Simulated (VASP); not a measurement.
Level of theory: LDA (Ceperley-Alder, Perdew-Zunger) with spin-orbit coupling, VASP's LDA PAW potentials (set 64) (plane waves; VASP).

A VASP calculation is set up with these files.

### KPOINTS
```
Automatic
0
G
8 8 6
0 0 0
```

**INCAR**
```
SYSTEM = SiNi2
PREC = Accurate
ENCUT = 400
EDIFF = 1E-6
NELM = 100
ALGO = Normal
LREAL = .FALSE.
LASPH = .TRUE.
ISMEAR = 0
SIGMA = 0.05
LMAXMIX = 4
LWAVE = .FALSE.
LCHARG = .FALSE.
LSORBIT = .TRUE.
MAGMOM = 0 0 0 0 0 0 0 0 0 0 0 0 0 0 0 0 0 0
GGA_COMPAT = .FALSE.
```

KPOINTS_OPT:
```
k-points along high-symmetry lines
5
Line-mode
Reciprocal
  0.000000   0.000000   0.000000 ! GAMMA
  0.500000   0.000000   0.000000 ! M

  0.500000   0.000000   0.000000 ! M
  0.333333   0.333333   0.000000 ! K

  0.333333   0.333333   0.000000 ! K
  0.000000   0.000000   0.000000 ! GAMMA

  0.000000   0.000000   0.000000 ! GAMMA
  0.000000   0.000000   0.500000 ! A

  0.000000   0.000000   0.500000 ! A
  0.500000   0.000000   0.500000 ! L

  0.500000   0.000000   0.500000 ! L
  0.333333   0.333333   0.500000 ! H

  0.333333   0.333333   0.500000 ! H
  0.000000   0.000000   0.500000 ! A

  0.500000   0.000000   0.500000 ! L
  0.500000   0.000000   0.000000 ! M

  0.333333   0.333333   0.500000 ! H
  0.333333   0.333333   0.000000 ! K
```

File POSCAR:
```
SiNi2
4.8718430
  0.7867725482   0.0000000000   0.0000000000
 -0.3933862741   0.6813650856   0.0000000000
  0.0000000000   0.0000000000   0.9999999089
Si Ni
2 4
Direct
  0.6666670000   0.3333330000   0.2500000000
  0.3333330000   0.6666670000   0.7500000000
  0.3333330000   0.6666670000   0.2500000000
  0.6666670000   0.3333330000   0.7500000000
  0.0000000000   0.0000000000   0.5000000000
  0.0000000000   0.0000000000   0.0000000000
```

POTCAR, in this order: Si Ni (LDA.64 set). Program: vasp_ncl.

What VASP printed:

### OSZICAR
```
       N       E                     dE             d eps       ncg     rms          rms(c)
DAV:   1     0.338163384329E+03    0.33816E+03   -0.17252E+04  4480   0.186E+03
DAV:   2    -0.101456789127E+02   -0.34831E+03   -0.33723E+03  4480   0.425E+02
DAV:   3    -0.455226181090E+02   -0.35377E+02   -0.33474E+02  4744   0.166E+02
DAV:   4    -0.470834919498E+02   -0.15609E+01   -0.15407E+01  5800   0.326E+01
DAV:   5    -0.471237042355E+02   -0.40212E-01   -0.40188E-01  5776   0.521E+00    0.250E+01
DAV:   6    -0.478119145027E+02   -0.68821E+00   -0.10296E+02  5696   0.148E+02    0.230E+01
DAV:   7    -0.421317688297E+02    0.56801E+01   -0.29124E+01  5280   0.138E+02    0.107E+01
DAV:   8    -0.422276772793E+02   -0.95908E-01   -0.11456E+01  5640   0.857E+01    0.724E+00
DAV:   9    -0.420001228892E+02    0.22755E+00   -0.27055E+00  6112   0.450E+01    0.315E+00
DAV:  10    -0.419074522402E+02    0.92671E-01   -0.59095E-01  5264   0.129E+01    0.111E+00
DAV:  11    -0.419047559744E+02    0.26963E-02   -0.60016E-02  5600   0.335E+00    0.784E-01
DAV:  12    -0.419042972507E+02    0.45872E-03   -0.32518E-03  5256   0.757E-01    0.690E-01
DAV:  13    -0.419024233136E+02    0.18739E-02   -0.61581E-03  5928   0.117E+00    0.268E-01
DAV:  14    -0.419023940280E+02    0.29286E-04   -0.63239E-04  5016   0.268E-01    0.150E-01
DAV:  15    -0.419023539329E+02    0.40095E-04   -0.12392E-04  7016   0.116E-01    0.101E-01
DAV:  16    -0.419023499358E+02    0.39971E-05   -0.30270E-05  6832   0.594E-02    0.678E-02
DAV:  17    -0.419023493450E+02    0.59090E-06   -0.27369E-06  3960   0.243E-02
   1 F= -.41902349E+02 E0= -.41899743E+02  d E =-.521203E-02  mag=    -0.0000    -0.0000    -0.0000
       N       E                     dE             ncg
       N       E                     dE             ncg
```

### OUTCAR
```
------------------------ aborting loop because EDIFF is reached ----------------------------------------
  FORCE on cell =-STRESS in cart. coord.  units (eV):
  Direction    XX          YY          ZZ          XY          YZ          ZX
  --------------------------------------------------------------------------------------
  Total        0.2381324      0.2381325      0.0471420     -0.0000000      0.0000000      0.0000000
  in kB        6.1548892      6.1548905      1.2184554     -0.0000000      0.0000000      0.0000000
  external PRESSURE =       4.5094117 kB  Pullay stress =       0.0000000 kB
  volume of cell :       61.99
      direct lattice vectors                 reciprocal lattice vectors
     3.833032331  0.000000000  0.000000000     0.260890051  0.150624925  0.000000000
    -1.916516166  3.319503722  0.000000000     0.000000000  0.301249850  0.000000000
     0.000000000  0.000000000  4.871842556     0.000000000  0.000000000  0.205261149
 POSITION                                       TOTAL-FORCE (eV/Angst)
 -----------------------------------------------------------------------------------
      1.91652      1.10650      1.21796         0.000000      0.000000      0.000000
     -0.00000      2.21300      3.65388        -0.000000     -0.000000     -0.000000
     -0.00000      2.21300      1.21796        -0.000000      0.000000     -0.000000
      1.91652      1.10650      3.65388         0.000000     -0.000000      0.000000
      0.00000      0.00000      2.43592         0.000000      0.000000      0.000000
      0.00000      0.00000      0.00000         0.000000      0.000000      0.000000
 -----------------------------------------------------------------------------------
    total drift:                                0.000000      0.000000      0.000000
  FREE ENERGIE OF THE ION-ELECTRON SYSTEM (eV)
  ---------------------------------------------------
  free  energy   TOTEN  =       -41.9023493450 eV

  energy  without entropy=      -41.8971373125  energy(sigma->0) =      -41.89974333

 Ion:    1  E_soc:     -0.0004396

 Ion:    2  E_soc:     -0.0004396

 Ion:    3  E_soc:     -0.0139929

 Ion:    4  E_soc:     -0.0139929

 Ion:    5  E_soc:     -0.0155285

 Ion:    6  E_soc:     -0.0155285
```
(Selected blocks of OUTCAR.)

The structure comes from a computed database's SiNi2 entry (P6_3/mmc); how it stands against other phases isn't given here. It was relaxed first.
